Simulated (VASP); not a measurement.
Level of theory: LDA (Ceperley-Alder, Perdew-Zunger), VASP's LDA PAW potentials (set 64) (plane waves; VASP).

A VASP calculation is set up with these files.

File KPOINTS:
```
Automatic mesh
0
Gamma
13 13 11
0 0 0
```

**POSCAR**
```
WN
1
    2.8760300000     0.0000000000     0.0000000000
   -1.4380150000     2.4907150000     0.0000000000
    0.0000000000     0.0000000000     2.9080300000
W N
1 1
Direct
  0.0000000000   0.0000000000   0.5000000000
  0.6666670000   0.3333330000   0.0000000000
```

INCAR:
```
# general
SYSTEM   =  WN
PREC     =  Accurate
ENCUT    =  520
LREAL    =  .FALSE.
LASPH    =  .TRUE.

# electronic loop
EDIFF    =  1E-6
NELM     =  100
ALGO     =  Normal
LMAXMIX  =  6

# smearing
ISMEAR   =  1
SIGMA    =  0.1

# ions
IBRION   =  2
NSW      =  60
ISIF     =  3
EDIFFG   =  -0.01

# output
LWAVE    =  .FALSE.
LCHARG   =  .FALSE.
```

POTCAR, in this order: W_sv N (LDA.64 set). Program: vasp_std.

Output of the run:

OSZICAR:
```
       N       E                     dE             d eps       ncg     rms          rms(c)
DAV:   1     0.147566674915E+03    0.14757E+03   -0.11732E+04  3292   0.162E+03
DAV:   2    -0.210115967965E+02   -0.16858E+03   -0.16532E+03  3801   0.427E+02
DAV:   3    -0.262319106967E+02   -0.52203E+01   -0.51347E+01  3989   0.741E+01
DAV:   4    -0.262894912226E+02   -0.57581E-01   -0.57167E-01  3637   0.756E+00
DAV:   5    -0.262901506832E+02   -0.65946E-03   -0.65905E-03  3829   0.706E-01    0.282E+01
DAV:   6    -0.241006446666E+02    0.21895E+01   -0.11398E+01  3759   0.320E+01    0.995E+00
DAV:   7    -0.238739373001E+02    0.22671E+00   -0.95712E-01  3604   0.832E+00    0.743E+00
DAV:   8    -0.238302182657E+02    0.43719E-01   -0.13969E-01  3587   0.404E+00    0.648E-01
DAV:   9    -0.238288516012E+02    0.13667E-02   -0.56648E-03  3456   0.868E-01    0.209E-01
DAV:  10    -0.238286024649E+02    0.24914E-03   -0.80131E-04  3926   0.363E-01    0.299E-02
DAV:  11    -0.238286014991E+02    0.96576E-06   -0.44780E-05  3580   0.838E-02    0.260E-02
DAV:  12    -0.238286011897E+02    0.30940E-06   -0.43154E-06  3490   0.248E-02
   1 F= -.23828601E+02 E0= -.23828215E+02  d E =-.238286E+02
       N       E                     dE             d eps       ncg     rms          rms(c)
DAV:   1    -0.270278638061E+02   -0.31993E+01   -0.98720E+01  3341   0.138E+02    0.329E+01
DAV:   2    -0.241434195544E+02    0.28844E+01   -0.50891E+00  3316   0.336E+01    0.895E+00
DAV:   3    -0.234661898527E+02    0.67723E+00   -0.17618E+00  3531   0.163E+01    0.381E+00
DAV:   4    -0.234512279945E+02    0.14962E-01   -0.51277E-02  3892   0.291E+00    0.272E+00
DAV:   5    -0.234460692740E+02    0.51587E-02   -0.25797E-02  3651   0.179E+00    0.176E-01
DAV:   6    -0.234460072949E+02    0.61979E-04   -0.59186E-04  4044   0.291E-01    0.446E-02
DAV:   7    -0.234460025019E+02    0.47929E-05   -0.43499E-05  3730   0.761E-02    0.402E-02
DAV:   8    -0.234460026585E+02   -0.15659E-06   -0.36850E-06  3085   0.258E-02
   2 F= -.23446003E+02 E0= -.23445732E+02  d E =0.382599E+00
       N       E                     dE             d eps       ncg     rms          rms(c)
DAV:   1    -0.259085388613E+02   -0.24625E+01   -0.60440E+01  3311   0.121E+02    0.200E+01
DAV:   2    -0.242518858241E+02    0.16567E+01   -0.36763E+00  3320   0.249E+01    0.678E+00
DAV:   3    -0.239145469982E+02    0.33734E+00   -0.11073E+00  3560   0.979E+00    0.128E+00
DAV:   4    -0.238777393501E+02    0.36808E-01   -0.10247E-01  3805   0.418E+00    0.135E+00
DAV:   5    -0.238798287106E+02   -0.20894E-02   -0.14778E-02  3555   0.141E+00    0.338E-01
DAV:   6    -0.238786455066E+02    0.11832E-02   -0.38261E-03  3700   0.521E-01    0.239E-02
DAV:   7    -0.238786312364E+02    0.14270E-04   -0.89499E-05  3501   0.980E-02    0.249E-02
DAV:   8    -0.238786312649E+02   -0.28518E-07   -0.10013E-06  2618   0.118E-02
   3 F= -.23878631E+02 E0= -.23878281E+02  d E =-.500301E-01
       N       E                     dE             d eps       ncg     rms          rms(c)
DAV:   1    -0.238791845403E+02   -0.55330E-03   -0.12362E-02  3336   0.162E+00    0.302E-01
DAV:   2    -0.238788293640E+02    0.35518E-03   -0.68695E-04  3306   0.354E-01    0.857E-02
DAV:   3    -0.238787556035E+02    0.73760E-04   -0.21827E-04  3496   0.150E-01    0.226E-02
DAV:   4    -0.238787511004E+02    0.45031E-05   -0.12373E-05  3923   0.461E-02    0.258E-02
DAV:   5    -0.238787509505E+02    0.14991E-06   -0.22515E-06  2626   0.174E-02
   4 F= -.23878751E+02 E0= -.23878402E+02  d E =-.501498E-01
       N       E                     dE             d eps       ncg     rms          rms(c)
DAV:   1    -0.238788538788E+02   -0.10278E-03   -0.29904E-03  3331   0.798E-01    0.150E-01
DAV:   2    -0.238787666576E+02    0.87221E-04   -0.16765E-04  3306   0.175E-01    0.427E-02
DAV:   3    -0.238787485807E+02    0.18077E-04   -0.54013E-05  3566   0.748E-02    0.112E-02
DAV:   4    -0.238787474969E+02    0.10838E-05   -0.27870E-06  2676   0.227E-02    0.128E-02
DAV:   5    -0.238787474994E+02   -0.25352E-08   -0.80048E-07  1648   0.119E-02
   5 F= -.23878747E+02 E0= -.23878399E+02  d E =-.501463E-01
       N       E                     dE             d eps       ncg     rms          rms(c)
DAV:   1    -0.238791591890E+02   -0.41169E-03   -0.14251E-02  3286   0.162E+00    0.252E-01
DAV:   2    -0.238788383684E+02    0.32082E-03   -0.92244E-04  3477   0.367E-01    0.853E-02
DAV:   3    -0.238787552018E+02    0.83167E-04   -0.20837E-04  3661   0.133E-01    0.189E-02
DAV:   4    -0.238787461455E+02    0.90562E-05   -0.22382E-05  3778   0.576E-02    0.199E-02
DAV:   5    -0.238787459656E+02    0.17998E-06   -0.21114E-06  2681   0.163E-02
   6 F= -.23878746E+02 E0= -.23878385E+02  d E =0.153385E-05
       N       E                     dE             d eps       ncg     rms          rms(c)
DAV:   1    -0.238788817446E+02   -0.13560E-03   -0.39254E-03  3286   0.848E-01    0.132E-01
DAV:   2    -0.238787948017E+02    0.86943E-04   -0.25124E-04  3477   0.191E-01    0.447E-02
DAV:   3    -0.238787721134E+02    0.22688E-04   -0.56556E-05  3661   0.696E-02    0.984E-03
DAV:   4    -0.238787696634E+02    0.24501E-05   -0.60365E-06  3740   0.299E-02    0.104E-02
DAV:   5    -0.238787696099E+02    0.53474E-07   -0.54913E-07  1658   0.851E-03
   7 F= -.23878770E+02 E0= -.23878415E+02  d E =-.221105E-04
       N       E                     dE             d eps       ncg     rms          rms(c)
DAV:   1    -0.238788696166E+02   -0.99953E-04   -0.34162E-03  3370   0.732E-01    0.885E-02
DAV:   2    -0.238787945749E+02    0.75042E-04   -0.17893E-04  3536   0.146E-01    0.306E-02
DAV:   3    -0.238787733781E+02    0.21197E-04   -0.72806E-05  3679   0.795E-02    0.154E-02
DAV:   4    -0.238787732813E+02    0.96815E-07   -0.16832E-06  2390   0.139E-02
   8 F= -.23878773E+02 E0= -.23878412E+02  d E =-.367135E-05
```

File OUTCAR:
```
------------------------ aborting loop because EDIFF is reached ----------------------------------------
  FORCE on cell =-STRESS in cart. coord.  units (eV):
  Direction    XX          YY          ZZ          XY          YZ          ZX
  --------------------------------------------------------------------------------------
  Total        0.0104799      0.0104799      0.0049369      0.0000000      0.0000000      0.0000000
  in kB        0.8427068      0.8427068      0.3969853      0.0000000      0.0000000      0.0000000
  external PRESSURE =       0.6941330 kB  Pullay stress =       0.0000000 kB
  volume of cell :       19.92
      direct lattice vectors                 reciprocal lattice vectors
     2.834238338  0.000000000 -0.000000000     0.352828478  0.203705620  0.000000000
    -1.417119169  2.454522360 -0.000000000     0.000000000  0.407411241  0.000000000
     0.000000000 -0.000000000  2.864094417     0.000000000  0.000000000  0.349150501
  FREE ENERGIE OF THE ION-ELECTRON SYSTEM (eV)
  ---------------------------------------------------
  free  energy   TOTEN  =       -23.8787732813 eV

  energy  without entropy=      -23.8776905861  energy(sigma->0) =      -23.87841238

 reached required accuracy - stopping structural energy minimisation
```
(Selected blocks of OUTCAR.)

File CONTCAR:
```
WN
   1.00000000000000
     2.8342383375365445    0.0000000000000000   -0.0000000000000000
    -1.4171191687682723    2.4545223604717590   -0.0000000000000000
     0.0000000000000000   -0.0000000000000000    2.8640944169978559
  W               N
     1     1
Direct
     0.0000000000000000    1.0000000000000000    0.5000000000000000
     0.6666669999999968    0.3333330000000032    0.0000000000000000
```

Energy and stress use the plane-wave basis of the starting cell.

The structure comes from a computed database's WN entry (P-6m2); how it stands against other phases isn't given here. This run relaxes it. Symmetry was kept, so distortions that lower it aren't found. The electron count is odd and the run is not spin-polarised, which forces a metal.
